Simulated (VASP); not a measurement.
All values below come from HSE06 screened hybrid, VASP's PBE PAW potentials (set 64) (plane waves; VASP).

VASP ran on this input.

File POSCAR:
```
Sn24O47
1
    9.6469147714     0.0000000000     0.0000000000
    0.0000000000     9.6469147714     0.0000000000
    0.0000000000     0.0000000000     9.7206010372
Sn O
24 47
Direct
  0.2488031137   0.2502751008   0.1663850916
  0.0049214374   0.9948873076   0.0002582405
  0.2491670769   0.2499222614   0.5001716756
  0.9952343020   0.0047050019   0.3315415948
  0.2488378981   0.2502297603   0.8339814538
  0.9952378936   0.0045635471   0.6688302358
  0.2512302260   0.7486594259   0.1677659027
  0.9996854456   0.5006907391   0.0001378595
  0.2318233783   0.7679751665   0.5001750862
  0.9993816031   0.4992490635   0.3339506753
  0.2512022797   0.7487398436   0.8326894866
  0.9994200597   0.4991687197   0.6664146079
  0.7537444498   0.2461235940   0.1647285856
  0.4992130750   0.0002663830   0.0001302987
  0.7499218560   0.2499687722   0.5002126600
  0.5006449380   0.0004925408   0.3339305536
  0.7538263054   0.2460533174   0.8357611159
  0.5007348595   0.0004513716   0.6664105767
  0.7495699201   0.7510574917   0.1663837359
  0.4981839415   0.5015856687   0.0001705528
  0.7499742438   0.7507559173   0.5001918629
  0.5129150479   0.4869419912   0.3182863209
  0.7495846643   0.7509626925   0.8339944387
  0.5128947719   0.4869286256   0.6821735826
  0.0966091040   0.4041829658   0.1676959617
  0.4013436669   0.0958343713   0.1683115434
  0.3465454814   0.3469558148   0.0001913443
  0.1536441598   0.1516469804   0.0001975812
  0.0937438007   0.4005966940   0.5001726472
  0.4009844077   0.0957231875   0.5002060195
  0.3466006929   0.3536071444   0.3357938629
  0.1532580010   0.1548004681   0.3333780704
  0.0966323387   0.4041596891   0.8326991382
  0.4013646249   0.0957990295   0.8320025064
  0.3465637586   0.3536020898   0.6645809347
  0.1532259643   0.1548098531   0.6669902201
  0.0981734790   0.9014500424   0.1712324112
  0.4054328343   0.5946360906   0.1689998436
  0.3475708410   0.8444618977   0.0002103587
  0.1556335359   0.6521376624   0.0002047987
  0.0874513150   0.9121359511   0.5002254806
  0.3517098393   0.8385251958   0.3391987160
  0.1616856693   0.6478459202   0.3392122143
  0.0982040657   0.9015078732   0.8292418008
  0.4054192021   0.5946301571   0.8314303123
  0.3517974146   0.8384561898   0.6612327942
  0.1615632678   0.6479219693   0.6612513293
  0.6014207857   0.3981311241   0.1569831365
  0.9047465791   0.0952920220   0.1644392116
  0.8501291935   0.3448376717   0.0002320042
  0.6552706272   0.1495495953   0.0002106123
  0.5860697147   0.4135906059   0.5002269303
  0.9006983706   0.0993214545   0.5002423648
  0.8404064180   0.3507077206   0.3337895344
  0.6494144915   0.1592452959   0.3338083158
  0.6014487934   0.3981300580   0.8433970524
  0.9047750241   0.0952602051   0.8359803746
  0.8404207048   0.3506864766   0.6666521257
  0.6494028475   0.1592707505   0.6666528058
  0.5954889556   0.9030722910   0.1676711412
  0.9042910040   0.5987681590   0.1683445355
  0.8480163626   0.8463674948   0.0002039274
  0.6530935097   0.6530279805   0.0002396661
  0.5990474837   0.9058919062   0.5001771631
  0.9043949458   0.5991509011   0.5001986699
  0.8448468394   0.8468260633   0.3333590521
  0.6464741213   0.6530641803   0.3358289312
  0.5955289939   0.9030540979   0.8326912258
  0.9042523578   0.5986538902   0.8320217066
  0.8448611071   0.8467951055   0.6670583893
  0.6464345164   0.6530864096   0.6645600393
```

### INCAR
```
! general
SYSTEM   = Sn24O47
PREC     = Normal
ENCUT    = 400
LREAL    = Auto   ! projection in real space or not
LASPH    = T
ISYM     = 0
NELECT   = 376.0

! electronic loop
EDIFF    = 1E-5   ! SCF stop (eV)
NELM     = 50   ! most electronic steps
NELMIN   = 4
ALGO     = Normal   ! blocked Davidson
LMAXMIX  = 4   ! l cut-off of mixed one-centre charges

! smearing
ISMEAR   = 0   ! Gaussian
SIGMA    = 0.05   ! width (eV)

! functional
GGA      = PE   ! PBE
LHFCALC  = T
AEXX     = 0.25
HFSCREEN = 0.2   ! 1/Angstrom
PRECFOCK = Fast

! ions
ISIF     = 0

! output
LWAVE    = F
LCHARG   = F
```

KPOINTS:
```
K-points
0
gamma
1 1 1
0 0 0
```

POTCAR, in this order: Sn O (PBE.64 set). Program: vasp_gam. Read from the step before: WAVECAR.

**Question.** What will the output report for the largest plane-wave count and the FFT grid (NGX, NGY, NGZ)?

**Answer.** 
```json
{
 "largest_plane_wave_count": "8208",
 "FFT grid (NGX, NGY, NGZ)": "48 × 48 × 48"
}
```

The cell is a supercell of rutile SnO2 with one oxygen vacancy, charge +2. The cell's shape comes from a PBE relaxation. The run is not spin-polarised, so no state with unpaired spins was tried.
